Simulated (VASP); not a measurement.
# TaTc (F-43m) in VASP: a series of runs, part 2 of 2

VASP 6.6.1. The steps go on from the part before.

## 3. Relaxation of cell and atoms, PBEsol

This run uses another cell than the first one, of 20.91 Å³/atom.

Contents of INCAR:

```
SYSTEM = TaTc
PREC = Accurate
ENCUT = 500
EDIFF = 1E-7
ISMEAR = 1
SIGMA = 0.1
LREAL = .FALSE.
LASPH = .TRUE.
NELM = 120
ALGO = Normal
ISIF = 3
LWAVE = .FALSE.
LCHARG = .FALSE.
GGA = PS
IBRION = 2
NSW = 80
EDIFFG = -0.03
GGA_COMPAT = .FALSE.
NELMIN = 4
```

Contents of KPOINTS:

```
Automatic mesh
0
G
  13 13 13
  0 0 0
```

Contents of POSCAR:

```
TaTc
1.0
    0.0000000000      2.7550000000      2.7550000000
    2.7550000000      0.0000000000      2.7550000000
    2.7550000000      2.7550000000      0.0000000000
Ta Tc
1 1
Direct
    0.0000000000      0.0000000000      0.0000000000
    0.2500000000      0.2500000000      0.2500000000
```

Potentials or basis: VASP PAW PBE potentials, release 64 (Ta_pv, Tc_pv).

Started as:

```sh
$ cat potpaw_PBE.64/Ta_pv/POTCAR potpaw_PBE.64/Tc_pv/POTCAR > POTCAR
$ mpirun -np 1 vasp_std > vasp.out
```

OUTCAR:

```text
SYSTEM = TaTc
   PREC = Accurate
   ENCUT = 500
   EDIFF = 1E-7
   ISMEAR = 1
   LREAL = .FALSE.
   LASPH = .TRUE.
   NELM = 120
   ISIF = 3
   GGA = PS
   IBRION = 2
   NSW = 80
   EDIFFG = -0.03
   NELMIN = 4

 ion  position               nearest neighbor table
   1  0.000  0.000  0.000-   2 2.39   2 2.39   2 2.39   2 2.39
   2  0.250  0.250  0.250-   1 2.39   1 2.39   1 2.39   1 2.39

  LATTYP: Found a face centered cubic cell.
 ALAT       =     5.5100000000

  Lattice vectors:

 A1 = (   0.0000000000,   2.7550000000,   2.7550000000)
 A2 = (   2.7550000000,   0.0000000000,   2.7550000000)
 A3 = (   2.7550000000,   2.7550000000,   0.0000000000)

Analysis of symmetry for initial positions (statically):
=====================================================================
 Subroutine PRICEL returns:
 Original cell was already a primitive cell.

 Routine SETGRP: Setting up the symmetry group for a
 face centered cubic supercell.

 Subroutine GETGRP returns: Found 24 space group operations
 (whereof 24 operations were pure point group operations)
 out of a pool of 48 trial point group operations.

The static configuration has the point symmetry T_d .

Analysis of symmetry for dynamics (positions and initial velocities):
=====================================================================
 Subroutine PRICEL returns:
 Original cell was already a primitive cell.

 Routine SETGRP: Setting up the symmetry group for a
 face centered cubic supercell.

 Subroutine GETGRP returns: Found 24 space group operations
 (whereof 24 operations were pure point group operations)
 out of a pool of 48 trial point group operations.

The dynamic configuration has the point symmetry T_d .

 Subroutine INISYM returns: Found 24 space group operations
 (whereof 24 operations are pure point group operations),
 and found     1 'primitive' translations

----------------------------------------------------------------------------------------

                                     Primitive cell

  volume of cell :      41.8210

  direct lattice vectors                    reciprocal lattice vectors
     0.000000000  2.755000000  2.755000000    -0.181488203  0.181488203  0.181488203
     2.755000000  0.000000000  2.755000000     0.181488203 -0.181488203  0.181488203
     2.755000000  2.755000000  0.000000000     0.181488203  0.181488203 -0.181488203

  length of vectors
     3.896158364  3.896158364  3.896158364     0.314346789  0.314346789  0.314346789

  position of ions in fractional coordinates (direct lattice)
     0.000000000  0.000000000  0.000000000
     0.250000000  0.250000000  0.250000000

  ion indices of the primitive-cell ions
   primitive index   ion index
                 1           1
                 2           2

----------------------------------------------------------------------------------------

 KPOINTS: Automatic mesh

Automatic generation of k-mesh.
[... 28 lines left out ...]
  0.384615  0.000000  0.000000      8.000000
[... 16 lines left out ...]
  0.384615  0.153846  0.000000     24.000000
  0.461538  0.153846  0.000000     24.000000
 [... further k-points ...]
   k-points           NKPTS =     84   k-points in BZ     NKDIM =     84   number of bands    NBANDS=     16
   number of dos      NEDOS =    301   number of ions     NIONS =      2
   total plane-waves  NPLWV =  21952
   dimension x,y,z NGX =    28 NGY =   28 NGZ =   28
   dimension x,y,z NGXF=    56 NGYF=   56 NGZF=   56
   ions per type =               1   1
   NGX,Y,Z   is equivalent  to a cutoff of  11.95, 11.95, 11.95 a.u.
   NGXF,Y,Z  is equivalent  to a cutoff of  23.89, 23.89, 23.89 a.u.
 SYSTEM =  TaTc
   PREC   = accura    normal or accurate (medium, high low for compatibility)
   ISTART =      0    job   : 0-new  1-cont  2-samecut
   ICHARG =      2    charge: 1-file 2-atom 10-const
   ISPIN  =      1    spin polarized calculation?
   LNONCOLLINEAR =      F non collinear calculations
   LSORBIT =      F    spin-orbit coupling
   LASPH  =      T    aspherical Exc in radial PAW
   ENCUT  =  500.0 eV  36.75 Ry    6.06 a.u.   7.10  7.10  7.10*2*pi/ulx,y,z
   NELM   =    120;   NELMIN=  4; NELMDL= -5     # of ELM steps
   EDIFF  = 0.1E-06   stopping-criterion for ELM
   LREAL  =      F    real-space projection
   EDIFFG = -.3E-01   stopping-criterion for IOM
   NSW    =     80    number of steps for IOM
   IBRION =      2    ionic relax: 0-MD 1-quasi-New 2-CG
   NFREE  =      1    steps in history (QN), initial steepest desc. (CG)
   ISIF   =      3    stress and relaxation
   ISYM   =      2    0-nonsym 1-usesym 2-fastsym
   POTIM  = 0.5000    time-step for ionic-motion
   TEBEG  =    0.0;   TEEND  =   0.0 temperature during run
   PSTRESS=    0.0 pullay stress
   NELECT =      24.0000    total number of electrons
   NUPDOWN=      -1.0000    fix difference up-down
   EMIN   =  10.00;   EMAX   =-10.00  energy-range for DOS
   EFERMI =   0.00;   METHOD = LEGACY
   ISMEAR =     1;   SIGMA  =   0.10  broadening in eV -4-tet -1-fermi 0-gaus
   EFERMI_NEDOS =   21; number of points for ismear=-14 and -15
   IALGO  =     38    algorithm
   IMIX   =      4    mixing-type and parameters
     AMIX     =   0.40;   BMIX     =  1.00
     AMIX_MAG =   1.60;   BMIX_MAG =  1.00
  volume/ion in A,a.u.               =      20.91       141.11
  Fermi-wavevector in a.u.,A,eV,Ry     =   1.360443  2.570864 25.181728  1.850805
  Thomas-Fermi vector in A             =   2.487105
   LORBIT       =      0    0 simple, 1 ext, 2 COOP (PROOUT), +10 PAW based schemes
   GGA     = PS    functional components
   LHFCALC =     F    Hartree Fock is set to
   AEXX    =    0.0000 exact exchange contribution
   IVDW    =     0    specifies the selected vdW correction
   LEPSILON=     F    determine dielectric tensor
   LRPA    =     F    only Hartree local field effects (RPA)
 conjugate gradient relaxation of ions
 non-spin polarized calculation
 Methfessel and Paxton  Order N= 1 SIGMA  =   0.10
  energy-cutoff  :      500.00
  volume of cell :       41.82
 maximum number of plane-waves:      1075
   NGX = 15   NGY = 15   NGZ = 15

--------------------------------------- Ionic step        1  -------------------------------------------

 number of electron      24.0000002 magnetization

 Free energy of the ion-electron system (eV)
  ---------------------------------------------------
  ext. energy  EPLUGINS =         0.00000000
  ---------------------------------------------------
  free energy    TOTEN  =       -19.81134407 eV

  energy without entropy =      -19.81194837  energy(sigma->0) =      -19.81154550

------------------------ aborting loop because EDIFF is reached ----------------------------------------

  FORCE on cell =-STRESS in cart. coord.  units (eV):
  Direction    XX          YY          ZZ          XY          YZ          ZX
  --------------------------------------------------------------------------------------
  -------------------------------------------------------------------------------------
  Total        3.2447816      3.2447816      3.2447816      0.0000000     -0.0000000     -0.0000000
  in kB      124.3086221    124.3086221    124.3086221      0.0000000     -0.0000000     -0.0000000
  external PRESSURE =     124.3086221 kB  Pullay stress =       0.0000000 kB
[... 95 lines left out ...]
--------------------------------------- Ionic step        4  -------------------------------------------

 number of electron      23.9999997 magnetization

 Free energy of the ion-electron system (eV)
  ---------------------------------------------------
  ext. energy  EPLUGINS =         0.00000000
  ---------------------------------------------------
  free energy    TOTEN  =       -19.94777166 eV

  energy without entropy =      -19.94793201  energy(sigma->0) =      -19.94782511

 E-fermi :   4.7465     XC(G=0): -11.0253

 val. band max:        4.7344110173   @ k =  -0.3846   0.3846   0.0000
 cond. band min:       4.7493094607   @ k =   0.3077   0.0000   0.0000
 fundamental gap:      0.0148984434
 Fermi energy:         4.7464893150

 k-point     1 :       0.0000    0.0000    0.0000
  band No.  band energies     occupation
      1     -32.9003      2.00000
      2     -32.9003      2.00000
      3     -32.9003      2.00000
      4     -29.2178      2.00000
      5     -29.2178      2.00000
      6     -29.2178      2.00000
[... 433 lines left out ...]
      3     -32.8656      2.00000
      4     -29.2661      2.00000
      5     -29.1573      2.00000
      6     -29.1481      2.00000
[... 8 lines left out ...]
     15       7.3172      0.00000
     16       8.8637      0.00000

 [... further k-points ...]

------------------------ aborting loop because EDIFF is reached ----------------------------------------

  FORCE on cell =-STRESS in cart. coord.  units (eV):
  Direction    XX          YY          ZZ          XY          YZ          ZX
  --------------------------------------------------------------------------------------
  -------------------------------------------------------------------------------------
  Total       -0.0142581     -0.0142581     -0.0142581      0.0000000     -0.0000000      0.0000000
  in kB       -0.5002088     -0.5002088     -0.5002088      0.0000000     -0.0000000      0.0000000
  external PRESSURE =      -0.5002088 kB  Pullay stress =       0.0000000 kB
[... 17 lines left out ...]
  FREE ENERGIE OF THE ION-ELECTRON SYSTEM (eV)
  ---------------------------------------------------
  free  energy   TOTEN  =       -19.9477716551 eV

  energy  without entropy=      -19.9479320128  energy(sigma->0) =      -19.94782511

 reached required accuracy - stopping structural energy minimisation
```

OSZICAR:

```text
N       E                     dE             d eps       ncg     rms          rms(c)
DAV:   1     0.246176870335E+03    0.24618E+03   -0.14131E+04  2696   0.145E+03
DAV:   2    -0.146703345827E+02   -0.26085E+03   -0.25821E+03  3240   0.409E+02
DAV:   3    -0.203733744909E+02   -0.57030E+01   -0.56281E+01  3376   0.664E+01
[... 45 lines left out ...]
DAV:   5    -0.199477733970E+02   -0.29523E-04   -0.76225E-05  2896   0.497E-02    0.187E-02
DAV:   6    -0.199477709287E+02    0.24683E-05   -0.28270E-05  3384   0.359E-02    0.719E-03
DAV:   7    -0.199477717917E+02   -0.86294E-06   -0.53285E-06  3720   0.146E-02    0.287E-03
DAV:   8    -0.199477716258E+02    0.16589E-06   -0.52352E-07  2712   0.497E-03    0.381E-04
DAV:   9    -0.199477716551E+02   -0.29362E-07   -0.14582E-08  1384   0.101E-03
   4 F= -.19947772E+02 E0= -.19947825E+02  d E =-.136428E+00
```

CONTCAR:

```text
TaTc
   1.00000000000000
     0.0000000000000000    2.8370299938832697    2.8370299938832697
     2.8370299938832697    0.0000000000000000    2.8370299938832697
     2.8370299938832697    2.8370299938832697    0.0000000000000000
  Ta              Tc
     1     1
Direct
     0.0000000000000000    0.0000000000000000    0.0000000000000000
     0.2500000000000000    0.2500000000000000    0.2500000000000000

  0.00000000E+00  0.00000000E+00  0.00000000E+00
  0.00000000E+00  0.00000000E+00  0.00000000E+00
```

Wall time 2.9 min (1 thread of Intel Xeon Platinum 8259CL at 2.50GHz (Skylake/Cascade Lake), shared host); peak memory 0.2 GiB.

Results:

- Free energy: -19.9478 eV
- Relaxed volume: 22.83 Å³/atom
- Relaxed cell: a = 4.012 Å, b = 4.012 Å, c = 4.012 Å, α = 60.00°, β = 60.00°, γ = 60.00°
- Space group after relaxing (to 0.1 Å): F-43m (No. 216)
- Energy gained by relaxing: 68.2 meV/atom
- Ionic steps: 4
- Pressure after relaxing: -0.1 GPa
- Band gap on the k mesh: zero (bands 12 and 13 overlap by 0.12 eV)

Step by step:
| step | energy change (eV) | largest force (eV/Å) | pressure (GPa) | volume (Å³) |
| --- | --- | --- | --- | --- |
| 1 | 0.0000 | 0.0000 | 12.43 | 41.82 |
| 2 | 0.1543 | 0.0000 | -12.34 | 52.43 |
| 3 | -0.1362 | 0.0000 | -0.41 | 45.81 |
| 4 | -0.1364 | 0.0000 | -0.05 | 45.67 |

Final structure:
```
Ta Tc
1.0
     0.00000    2.83703    2.83703
     2.83703    0.00000    2.83703
     2.83703    2.83703    0.00000
Ta Tc
1 1
Direct
  0.00000 0.00000 0.00000
  0.25000 0.25000 0.25000
```

Caveat: the PAW data sets were made with another functional, which shifts forces and pressure a little; spin-orbit coupling is left out, which moves the levels of the heavy elements.
